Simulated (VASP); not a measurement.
# Adsorption sites of OH on Ag(100), part 3 of 6

Aim: adsorption energies of OH on the high-symmetry sites of Ag(100), at a coverage of 1/4.

VASP 6.6.1, plane waves and PAW; the level of theory is named at each step.

So far. Step 3 (The bulk reference, job self-consistent run, k-mesh …): The run ends at a pressure of 0.26 GPa. Step 4 (Surface relaxation): The run ended after 7 ionic steps, 0.023 eV below its first step, once the forces on the free atoms met EDIFFG = -0.03.

**5. Vacuum level and density of states**

Level of this step: PBEsol; plane waves and PAW (Ag) (VASP).

A static run writes the electrostatic potential without exchange and correlation (LVHAR), which is flat in the vacuum and gives the level to count from. The dipole correction cancels the field that unlike faces would set up across the vacuum.

The input, INCAR:

```
SYSTEM = Ag
PREC = Normal
ENCUT = 440
EDIFF = 1E-06
NELM = 120
ISMEAR = 1
SIGMA = 0.15
LREAL = Auto
ALGO = Fast
GGA = PS
NBANDS = 109
LASPH = .TRUE.
LORBIT = 11
LWAVE = .FALSE.
LCHARG = .FALSE.
KPAR = 2
NCORE = 2
IDIPOL = 3
LDIPOL = .TRUE.
DIPOL = 0.5 0.5 0.5
LVHAR = .TRUE.
LVACPOTAV = .TRUE.
NEDOS = 1500
```

The input, POSCAR:

```
Ag
1.0
    5.7288599428      0.0000000000      0.0000000000
    0.0000000000      5.7288599428      0.0000000000
    0.0000000000      0.0000000000     21.0763735710
Ag
16
Selective dynamics
Direct
    0.2500000000      0.2500000000      0.3558486900  F F F
    0.7500000000      0.2500000000      0.3558486900  F F F
    0.2500000000      0.7500000000      0.3558486900  F F F
    0.7500000000      0.7500000000      0.3558486900  F F F
    0.0000000000      0.0000000000      0.4519495600  F F F
    0.5000000000      0.0000000000      0.4519495600  F F F
    0.0000000000      0.5000000000      0.4519495600  F F F
    0.5000000000      0.5000000000      0.4519495600  F F F
    0.2500000000      0.2500000000      0.5487188889  T T T
    0.7500000000      0.2500000000      0.5487188889  T T T
    0.2500000000      0.7500000000      0.5487188889  T T T
    0.7500000000      0.7500000000      0.5487188889  T T T
    0.0000000000      0.0000000000      0.6423821062  T T T
    0.5000000000      0.0000000000      0.6423821062  T T T
    0.0000000000      0.5000000000      0.6423821062  T T T
    0.5000000000      0.5000000000      0.6423821062  T T T
```

The input, KPOINTS:

```
Automatic mesh
0
Gamma
4 4 1
0 0 0
```

The projector-augmented-wave data sets are Ag (PBE family, release 64).

On the command line:

```bash
$ mpirun -np 4 vasp_std
```

What it wrote:

```text
[... set-up lines as in an earlier step ...]
 entering main loop
       N       E                     dE             d eps       ncg     rms          rms(c)
DAV:   1     0.103312866627E+04    0.10331E+04   -0.75000E+04  1316   0.124E+03
DAV:   2    -0.137993914943E+02   -0.10469E+04   -0.99023E+03  1423   0.289E+02
DAV:   3    -0.525042652702E+02   -0.38705E+02   -0.37857E+02  1424   0.541E+01
DAV:   4    -0.530805244540E+02   -0.57626E+00   -0.57489E+00  1507   0.658E+00
DAV:   5    -0.530920221637E+02   -0.11498E-01   -0.11491E-01  1520   0.922E-01    0.207E+01
RMM:   6    -0.484265796231E+02    0.46654E+01   -0.16044E+01  1316   0.140E+01    0.125E+01
RMM:   7    -0.482429058923E+02    0.18367E+00   -0.12258E+00  1356   0.288E+00    0.629E+00
RMM:   8    -0.482227135775E+02    0.20192E-01   -0.15523E-01  1417   0.116E+00    0.101E+00
RMM:   9    -0.482237353875E+02   -0.10218E-02   -0.52274E-02  1458   0.613E-01    0.565E-01
RMM:  10    -0.481938381277E+02    0.29897E-01   -0.13763E-02  1465   0.287E-01    0.185E-01
RMM:  11    -0.481926673527E+02    0.11708E-02   -0.15452E-03  1450   0.109E-01    0.994E-02
RMM:  12    -0.481926753870E+02   -0.80344E-05   -0.10157E-03  1459   0.895E-02    0.364E-02
RMM:  13    -0.481927462268E+02   -0.70840E-04   -0.18167E-04  1458   0.414E-02    0.225E-02
RMM:  14    -0.481928542300E+02   -0.10800E-03   -0.13453E-04  1511   0.255E-02    0.129E-02
RMM:  15    -0.481929708610E+02   -0.11663E-03   -0.66273E-05  1511   0.154E-02    0.949E-03
RMM:  16    -0.481930541654E+02   -0.83304E-04   -0.16472E-05  1397   0.878E-03    0.443E-03
RMM:  17    -0.481931553769E+02   -0.10121E-03   -0.15272E-05  1180   0.609E-03    0.313E-03
RMM:  18    -0.481932053736E+02   -0.49997E-04   -0.37718E-06  1023   0.385E-03    0.199E-03
RMM:  19    -0.481932657463E+02   -0.60373E-04   -0.18818E-06   959   0.220E-03    0.114E-03
RMM:  20    -0.481932939035E+02   -0.28157E-04   -0.62790E-07   844   0.133E-03    0.533E-04
RMM:  21    -0.481933148847E+02   -0.20981E-04   -0.81623E-07   730   0.108E-03    0.623E-04
RMM:  22    -0.481933168364E+02   -0.19516E-05   -0.69696E-08   438   0.688E-04    0.126E-04
RMM:  23    -0.481933172675E+02   -0.43114E-06   -0.20449E-08   403   0.670E-04
 -----------------------------------------------------------------------------
|                                                                             |
|           W    W    AA    RRRRR   N    N  II  N    N   GGGG   !!!           |
|           W    W   A  A   R    R  NN   N  II  NN   N  G    G  !!!           |
|           W    W  A    A  R    R  N N  N  II  N N  N  G       !!!           |
|           W WW W  AAAAAA  RRRRR   N  N N  II  N  N N  G  GGG   !            |
|           WW  WW  A    A  R   R   N   NN  II  N   NN  G    G                |
|           W    W  A    A  R    R  N    N  II  N    N   GGGG   !!!           |
|                                                                             |
|     Did not find any points to average over, which means that no vacuum     |
|     field-free region was found. Please increase the size of  your cell     |
|     in the dimension of the dipole correction to obtain accurate            |
|     workfunction values.                                                    |
|                                                                             |
 -----------------------------------------------------------------------------

   1 F= -.48193317E+02 E0= -.48188605E+02  d E =-.141370E-01
```

Wall time 1.9 min (4 MPI ranks of Intel Xeon Platinum 8488C (Sapphire Rapids), shared host); peak memory 1.1 GiB; 7.7 min of CPU time.

From OUTCAR (step 5):

```text
   NELECT =     176.0000    total number of electrons

 dipolmoment           0.000000      0.000000     -0.001741 electrons x Angstroem

 E-fermi :   0.7245

 k-point     1 :       0.0000    0.0000    0.0000
  band No.  band energies     occupation
    ...
     84       0.2868      2.00029
     85       0.2868      2.00029
     86       0.2986      2.00045
     87       0.2986      2.00045
     88       0.4741      2.03979
     89       0.7984      0.26737
     90       0.7984      0.26737
     91       0.8223      0.11593
     92       0.8223      0.11593
     93       2.0290     -0.00000
    ...

  Total       -3.9781777     -3.9781777     -2.2985136      0.0000000     -0.0000000      0.0000000
  in kB       -9.2143026     -9.2143026     -5.3238446      0.0000000     -0.0000000      0.0000000
  external PRESSURE =      -7.9174832 kB  Pullay stress =       0.0000000 kB

 POSITION                                       TOTAL-FORCE (eV/Angst)
 -----------------------------------------------------------------------------------
      1.43221      1.43221      7.50000         0.000000      0.000000      0.176145
      4.29664      1.43221      7.50000        -0.000000     -0.000000      0.176145
      1.43221      4.29664      7.50000         0.000000      0.000000      0.176145
      4.29664      4.29664      7.50000         0.000000      0.000000      0.176145
      0.00000      0.00000      9.52546        -0.000000      0.000000     -0.139010
      2.86443      0.00000      9.52546        -0.000000      0.000000     -0.139010
      0.00000      2.86443      9.52546        -0.000000      0.000000     -0.139010
      2.86443      2.86443      9.52546        -0.000000      0.000000     -0.139010
      1.43221      1.43221     11.56500        -0.000000     -0.000000     -0.010873
      4.29664      1.43221     11.56500         0.000000     -0.000000     -0.010873
      1.43221      4.29664     11.56500        -0.000000     -0.000000     -0.010873
      4.29664      4.29664     11.56500        -0.000000      0.000000     -0.010873
      0.00000      0.00000     13.53909         0.000000      0.000000     -0.026262
      2.86443      0.00000     13.53909         0.000000      0.000000     -0.026262
      0.00000      2.86443     13.53909        -0.000000      0.000000     -0.026262
      2.86443      2.86443     13.53909        -0.000000      0.000000     -0.026262
 -----------------------------------------------------------------------------------
    total drift:                                0.000000      0.000000      0.171339

  FREE ENERGIE OF THE ION-ELECTRON SYSTEM (eV)
  ---------------------------------------------------
  free  energy   TOTEN  =       -48.1933172675 eV

  energy  without entropy=      -48.1791802312  energy(sigma->0) =      -48.18860492

 vacuum level on the upper side and lower side of the slab         4.946         4.956

[... 7 parts as in an earlier step ...]

[... 10 further parts left out ...]
```

This step gave:

```
electronic cycles                          : 23
dipole moment                              : 0, 0, -0.001741 e·Å
vacuum levels                              : 4.946, 4.956 eV
work functions of the upper and lower face : 4.221, 4.232 eV
```

Zero at the Fermi level. Planar average of the electrostatic potential against height:

```tsv
height (Å)	planar average of the electrostatic potential (eV)
0.0	4.23
0.5	4.23
1.0	4.23
1.5	4.23
2.0	4.23
2.5	4.23
3.0	4.23
3.5	4.23
4.0	4.23
4.5	4.22
5.0	4.18
5.5	4.02
6.0	3.45
6.5	1.22
7.0	-8.83
7.5	-15.2
8.0	-8.99
8.5	-0.710
9.0	-8.57
9.5	-15.3
10.0	-9.63
10.5	-0.768
11.0	-7.66
11.5	-15.3
12.0	-10.6
12.5	-1.42
13.0	-8.22
13.5	-15.2
14.0	-9.69
14.5	0.738
15.0	3.36
15.5	3.99
16.0	4.16
16.5	4.21
17.0	4.22
17.5	4.22
18.0	4.22
18.5	4.22
19.0	4.22
19.5	4.22
20.0	4.22
20.5	4.22
```

Density of states in the PAW spheres, an atom over height of the layer and energy from the Fermi level.

Values in states/eV, 22 rows by 4 columns, each cell a mean:
```
0.15 0.12 0.12 0.14
0.21 0.26 0.27 0.22
0.19 0.21 0.21 0.19
0.10 0.11 0.10 0.10
0.08 0.07 0.07 0.08
0.25 0.26 0.26 0.25
0.12 0.12 0.12 0.12
0.29 0.29 0.29 0.29
1.22 1.48 1.50 1.29
3.58 3.35 3.39 3.51
3.69 2.46 2.39 3.62
3.89 2.26 2.07 3.60
3.44 2.36 2.27 3.51
2.41 3.04 3.13 2.50
2.05 2.14 1.94 1.83
2.31 2.58 2.44 2.30
0.95 2.63 2.94 1.26
0.36 1.55 1.79 0.51
0.02 0.07 0.08 0.03
0.03 0.09 0.10 0.04
0.01 0.04 0.04 0.01
0.00 0.00 0.00 0.00
```
Columns: height of the layer (Å) from 7.5 to 13.5; rows upwards: energy from the Fermi level (eV) from -7.9 to 0.5.

Force by atom:

```tsv
atom	x (eV/Å)	y (eV/Å)	z (eV/Å)	size
Ag1	0.000	0.000	0.176	0.176
Ag2	0.000	0.000	0.176	0.176
Ag3	0.000	0.000	0.176	0.176
Ag4	0.000	0.000	0.176	0.176
Ag5	0.000	0.000	-0.139	0.139
Ag6	0.000	0.000	-0.139	0.139
Ag7	0.000	0.000	-0.139	0.139
Ag8	0.000	0.000	-0.139	0.139
Ag9	0.000	0.000	-0.011	0.011
Ag10	0.000	0.000	-0.011	0.011
Ag11	0.000	0.000	-0.011	0.011
Ag12	0.000	0.000	-0.011	0.011
Ag13	0.000	0.000	-0.026	0.026
Ag14	0.000	0.000	-0.026	0.026
Ag15	0.000	0.000	-0.026	0.026
Ag16	0.000	0.000	-0.026	0.026
```

The map of layer states is cut here 0.5 eV above the Fermi level, so it leaves out the states above that.

The vacuum level lies 4.22 eV above the Fermi level at the upper face; both faces agree, as the slab has next to no dipole.

The program found no field-free point at its default tolerance, but its printed level agrees with the flat part of the planar average.

On this mesh the fine structure of the density of states is sampling noise, and high empty states may be cut by the number of bands.

**6. The free molecule**

This step: PBEsol, spin-polarised, with small moments to start from; plane waves and PAW (O, H) (VASP 6.6.1).

System of this step: HO (OH). The cell holds 2 atoms: 1 O and 1 H. Its edges and angles: a = 11.000 Å, b = 11.500 Å, c = 13.000 Å, α = 90.0°, β = 90.0°, γ = 90.0°. Vacuum lies along a, b and c.

The adsorption energy needs the molecule on its own, relaxed in a large box with the same cutoff and functional.

The input, INCAR:

```
SYSTEM = HO
PREC = Normal
ENCUT = 440
EDIFF = 1E-05
NELM = 120
ISMEAR = 0
SIGMA = 0.01
LREAL = .FALSE.
ALGO = Normal
GGA = PS
NBANDS = 12
ISPIN = 2
MAGMOM = 0.6 0.6
LORBIT = 11
LWAVE = .FALSE.
LCHARG = .FALSE.
NCORE = 4
LASPH = .TRUE.
IBRION = 2
NSW = 30
ISIF = 2
EDIFFG = -0.03
POTIM = 0.4
MAXMIX = 40
ISYM = 0
```

The input, POSCAR:

```
HO
1.0
   11.0000000000      0.0000000000      0.0000000000
    0.0000000000     11.5000000000      0.0000000000
    0.0000000000      0.0000000000     13.0000000000
O H
1 1
Direct
    0.5000000000      0.5000000000      0.4623076900
    0.5000000000      0.5000000000      0.5376923100
```

The input, KPOINTS:

```
Automatic mesh
0
Gamma
1 1 1
0 0 0
```

Potentials, in the order of the species: O and H (PBE family, release 64).

On the command line:

```bash
$ mpirun -np 4 vasp_gam
```

What it wrote:

```text
[banner, memory and clock lines left out]
running    4 mpi-ranks, on    1 nodes
 distrk:  each k-point on    4 cores,    1 groups
 distr:  one band on    4 cores,    1 groups

 POSCAR found type information on POSCAR O H
 POSCAR found :  2 types and       2 ions
 [... a notice as in an earlier step ...]

 LDA part: xc-table for (Slater+PW92), standard interpolation
 POSCAR, INCAR and KPOINTS ok, starting setup
 FFT: planning ... GRIDC
 FFT: planning ... GRID_SOFT
 FFT: planning ... GRID
 WAVECAR not read
 entering main loop
       N       E                     dE             d eps       ncg     rms          rms(c)
DAV:   1     0.595440096800E+02    0.59544E+02   -0.12300E+03    64   0.212E+02
DAV:   2     0.981684343340E+01   -0.49727E+02   -0.49158E+02    92   0.531E+01
DAV:   3    -0.682248772645E+01   -0.16639E+02   -0.16601E+02    72   0.401E+01
DAV:   4    -0.772008499554E+01   -0.89760E+00   -0.89447E+00    60   0.105E+01
DAV:   5    -0.772837365761E+01   -0.82887E-02   -0.77921E-02    52   0.101E+00    0.596E+00
DAV:   6    -0.704499722718E+01    0.68338E+00   -0.22184E+00    48   0.695E+00    0.552E+00
DAV:   7    -0.755454425837E+01   -0.50955E+00   -0.31488E-01    52   0.331E+00    0.347E+00
DAV:   8    -0.763213211542E+01   -0.77588E-01   -0.76993E-02    48   0.137E+00    0.188E+00
DAV:   9    -0.766679717646E+01   -0.34665E-01   -0.49128E-02    60   0.136E+00    0.444E-01
DAV:  10    -0.768585552364E+01   -0.19058E-01   -0.50287E-03    56   0.446E-01    0.143E-01
DAV:  11    -0.769678712120E+01   -0.10932E-01   -0.12120E-03    48   0.150E-01    0.126E-01
DAV:  12    -0.770097897590E+01   -0.41919E-02   -0.31341E-03    52   0.208E-01    0.155E-01
DAV:  13    -0.770098997555E+01   -0.11000E-04   -0.83311E-05    60   0.646E-02    0.152E-01
DAV:  14    -0.770089535057E+01    0.94625E-04   -0.58834E-05    60   0.356E-02    0.168E-01
DAV:  15    -0.770204020815E+01   -0.11449E-02   -0.45660E-03    56   0.223E-01    0.151E-01
DAV:  16    -0.770364779332E+01   -0.16076E-02   -0.42342E-04    48   0.120E-01    0.111E-01
DAV:  17    -0.770555795047E+01   -0.19102E-02   -0.78042E-04    56   0.129E-01    0.326E-02
DAV:  18    -0.770719524968E+01   -0.16373E-02   -0.74162E-04    52   0.107E-01    0.204E-02
DAV:  19    -0.770790052137E+01   -0.70527E-03   -0.11864E-04    48   0.452E-02    0.171E-02
DAV:  20    -0.770871046750E+01   -0.80995E-03   -0.64321E-05    52   0.348E-02    0.113E-02
DAV:  21    -0.770894793003E+01   -0.23746E-03   -0.12489E-05    64   0.150E-02    0.900E-03
DAV:  22    -0.770909879636E+01   -0.15087E-03   -0.76535E-06    52   0.104E-02    0.789E-03
DAV:  23    -0.770916433442E+01   -0.65538E-04   -0.55564E-06    48   0.966E-03    0.368E-03
DAV:  24    -0.770920565107E+01   -0.41317E-04   -0.76999E-07    48   0.438E-03    0.276E-03
DAV:  25    -0.770922510715E+01   -0.19456E-04   -0.42813E-07    48   0.288E-03    0.285E-03
DAV:  26    -0.770923392978E+01   -0.88226E-05   -0.14562E-07    52   0.197E-03
   1 F= -.77092339E+01 E0= -.77092339E+01  d E =-.770923E+01  mag=     1.0000
 curvature:   0.00 expect dE= 0.000E+00 dE for cont linesearch  0.000E+00
 trial: gam= 0.00000 g(F)=  0.139E-01 g(S)=  0.000E+00 ort = 0.000E+00 (trialstep = 0.100E+01)
 search vector abs. value=  0.139E-01
 bond charge predicted
       N       E                     dE             d eps       ncg     rms          rms(c)
DAV:   1    -0.769548315423E+01    0.13742E-01   -0.18006E+00    64   0.872E+00    0.540E-01
DAV:   2    -0.768805480752E+01    0.74283E-02   -0.43522E-02    56   0.125E+00    0.252E-01
DAV:   3    -0.769143864307E+01   -0.33838E-02   -0.28323E-03    48   0.336E-01    0.150E-01
DAV:   4    -0.769192102180E+01   -0.48238E-03   -0.93855E-04    48   0.205E-01    0.854E-02
DAV:   5    -0.769774982693E+01   -0.58288E-02   -0.81950E-04    48   0.129E-01    0.194E-02
DAV:   6    -0.769858141742E+01   -0.83159E-03   -0.73328E-05    52   0.452E-02    0.121E-02
DAV:   7    -0.769896492069E+01   -0.38350E-03   -0.42014E-05    52   0.342E-02    0.917E-03
DAV:   8    -0.769917120483E+01   -0.20628E-03   -0.54463E-06    48   0.118E-02    0.883E-03
DAV:   9    -0.769924893233E+01   -0.77727E-04   -0.30478E-06    60   0.829E-03    0.447E-03
DAV:  10    -0.769928428786E+01   -0.35356E-04   -0.13977E-06    52   0.532E-03    0.187E-03
DAV:  11    -0.769929859799E+01   -0.14310E-04   -0.21015E-07    48   0.204E-03    0.186E-03
DAV:  12    -0.769930257477E+01   -0.39768E-05   -0.72580E-08    48   0.115E-03
   2 F= -.76993026E+01 E0= -.76993026E+01  d E =0.993136E-02  mag=     1.0000
 trial-energy change:    0.009931  1 .order    0.009083   -0.013878    0.032043
 step:   0.2799(harm=  0.3022)  dis= 0.00458  next Energy=    -7.711157 (dE=-0.192E-02)
 bond charge predicted
       N       E                     dE             d eps       ncg     rms          rms(c)
DAV:   1    -0.770914509129E+01   -0.98465E-02   -0.93160E-01    64   0.626E+00    0.381E-01
DAV:   2    -0.771027972642E+01   -0.11346E-02   -0.17886E-02    48   0.837E-01    0.379E-02
DAV:   3    -0.771108599730E+01   -0.80627E-03   -0.26150E-04    48   0.101E-01    0.166E-02
DAV:   4    -0.771115257206E+01   -0.66575E-04   -0.16433E-05    48   0.235E-02    0.704E-03
DAV:   5    -0.771115317962E+01   -0.60755E-06   -0.10866E-06    60   0.547E-03
   3 F= -.77111532E+01 E0= -.77111532E+01  d E =-.191925E-02  mag=     1.0000
 curvature:  -0.15 expect dE=-0.835E-07 dE for cont linesearch -0.835E-07
 trial: gam= 0.00000 g(F)=  0.553E-06 g(S)=  0.000E+00 ort =-0.876E-04 (trialstep = 0.856E+00)
 search vector abs. value=  0.553E-06
 reached required accuracy - stopping structural energy minimisation
```

The job ended after 58 s (4 MPI ranks; peak memory 1.1 GiB; 3.8 min of CPU time).

From OUTCAR (step 6):

```text
   k-points           NKPTS =      1   k-points in BZ     NKDIM =      1   number of bands    NBANDS=     12

   ENCUT  =  440.0 eV  32.34 Ry    5.69 a.u.  18.81 19.67 22.23*2*pi/ulx,y,z

   NELECT =       7.0000    total number of electrons

 E-fermi :  -7.1451

 spin component 1
 k-point     1 :       0.0000    0.0000    0.0000
  band No.  band energies     occupation
      1     -25.2178      1.00000
      2     -11.5206      1.00000
      3      -9.8345      1.00000
      4      -7.9134      1.00000
      5      -0.7506      0.00000
      6       0.2948      0.00000
      7       0.7434      0.00000
      8       0.8969      0.00000
      9       0.9809      0.00000
    ...

 spin component 2
 k-point     1 :       0.0000    0.0000    0.0000
  band No.  band energies     occupation
      1     -23.6670      1.00000
      2     -10.8177      1.00000
      3      -7.1936      1.00000
      4      -6.5045      0.00000
      5      -0.6422      0.00000
      6       0.3149      0.00000
      7       0.7533      0.00000
      8       0.9085      0.00000
    ...

  Total       -0.3201791     -0.2658520     -0.2837386      0.0197633     -0.0000010     -0.0000001
  in kB       -0.3119390     -0.2590101     -0.2764363      0.0192546     -0.0000010     -0.0000001
  external PRESSURE =      -0.2824618 kB  Pullay stress =       0.0000000 kB

 POSITION                                       TOTAL-FORCE (eV/Angst)
 -----------------------------------------------------------------------------------
      5.50000      5.75000      6.00542        -0.000000     -0.000001      0.002677
      5.50000      5.75000      6.99458         0.000000      0.000001     -0.002677
 -----------------------------------------------------------------------------------
    total drift:                               -0.000001     -0.000001     -0.003466

  FREE ENERGIE OF THE ION-ELECTRON SYSTEM (eV)
  ---------------------------------------------------
  free  energy   TOTEN  =        -7.7111531796 eV

  energy  without entropy=       -7.7111531796  energy(sigma->0) =       -7.71115318

 magnetization (x)
# of ion       s       p       d       tot
------------------------------------------
    1        0.010   0.762   0.000   0.772
    2       -0.015   0.010   0.000  -0.006
--------------------------------------------------
tot         -0.006   0.772   0.000   0.766

[... 1 part as in an earlier step ...]

[... 7 further parts left out ...]
```

The steps of the relaxation:

```tsv
step	energy less that of the first step (eV)	largest force (eV/Å)
1	0.0000	0.4240
2	0.0099	0.9790
3	-0.0019	0.0027
```

This step gave:

- electronic cycles: 43
- electrons: 7
- free energy (TOTEN): -7.711 eV
- moment of the cell, from the last line of the log: 1 μB
- gap between the highest filled and lowest empty level: 0.6891 eV

Spin moment in the PAW sphere by atom:

```tsv
atom	spin moment in the PAW sphere (μB)
O1	0.772
H2	-0.006
```

The run ended after 3 ionic steps, 0.002 eV below its first step, once the forces on the free atoms met EDIFFG = -0.03.

Energy at zero smearing: -7.71115 eV.

(Continued in part 4 of 6.)

[Lines on the potential files, build, host, timing and source positions are cut from VASP's logs without a mark.]

[Logs are printed without paths, hosts, clocks, repeated set-up lines and the standing remarks that a program may print on its own settings, such as how far it seeks lower states.]

[Hosts, paths, dates, database ids (printed as entryN), source tags and the programs' standing remarks are cut or masked in the printed files.]

[Runs that stopped without an error message from VASP are left out.]

[In band tables of VASP the shares of atoms and orbitals are scaled to a sum of 1 inside the atoms' spheres.]
